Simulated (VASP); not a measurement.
Level of theory: r2SCAN meta-GGA, VASP's PBE PAW potentials (set 64) (plane waves; VASP 6.6.1). Each cell was relaxed at this level, without spin-orbit coupling.

Task: Which of these comes out without a gap?
A) AlSb, F-43m (216)
B) BaF2, Fm-3m (225)
C) NbC, Fm-3m (225)
D) RbCl, Fm-3m (225)

Result: C, NbC, Fm-3m (225). The others have gaps of 5.55 eV (RbCl, Fm-3m (225)), 7.27 eV (BaF2, Fm-3m (225)), 1.49 eV (AlSb, F-43m (216)).
